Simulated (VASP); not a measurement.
Level of theory: PBE GGA, VASP's PBE PAW potentials (set 64) (plane waves; VASP).

The input files of a VASP run:

**POSCAR**
```
C
1
    0.0000000000     1.7803750000     1.7803750000
    1.7803750000     0.0000000000     1.7803750000
    1.7803750000     1.7803750000     0.0000000000
C
2
Direct
  0.4141520000   0.5251590000   0.5403940000
  0.8358480000   0.7248410000   0.7096060000
```

**INCAR**
```
SYSTEM=C
PREC=Accurate; ENCUT=400; LREAL=.FALSE.
LASPH=.TRUE.
EDIFF=1E-6; NELM=100; ALGO=Normal
ISMEAR=0; SIGMA=0.01
GGA=PE
ISIF=2
LWAVE=.FALSE.; LCHARG=.FALSE.
```

**KPOINTS**
```
kpoints
0
G
  16 16 16
```

POTCAR, in this order: C (PBE.64 set). Program: vasp_std.

At this cut-off the stress carries a Pulay error, which pulls relaxed volumes low.

Task: Estimate the energy per atom (σ→0), pressure, largest force.

Result: 
| Item | Value |
|---|---|
| energy per atom (σ→0) | -7.421 eV/atom |
| pressure | 76.04 GPa |
| largest force | 21.555 eV/Å |

### OSZICAR
```
...
DAV:   5    -0.159587927617E+02   -0.16267E-07   -0.17797E-07 36848   0.293E-03    0.709E+00
DAV:   6    -0.150931349487E+02    0.86566E+00   -0.87867E-01 39848   0.830E+00    0.405E+00
DAV:   7    -0.148402836051E+02    0.25285E+00   -0.79001E-01 43568   0.797E+00    0.119E+00
DAV:   8    -0.148411140612E+02   -0.83046E-03   -0.10651E-02 34336   0.106E+00    0.104E-01
DAV:   9    -0.148411481020E+02   -0.34041E-04   -0.43199E-04 46672   0.212E-01    0.436E-02
DAV:  10    -0.148411707173E+02   -0.22615E-04   -0.50746E-05 44896   0.705E-02    0.129E-02
DAV:  11    -0.148411716610E+02   -0.94370E-06   -0.13052E-06 37680   0.118E-02
   1 F= -.14841172E+02 E0= -.14841163E+02  d E =-.168636E-04
```

The structure comes from a computed database's C entry; how it stands against other phases isn't given here. The cell was not relaxed at this level, atoms are displaced from their ideal sites.
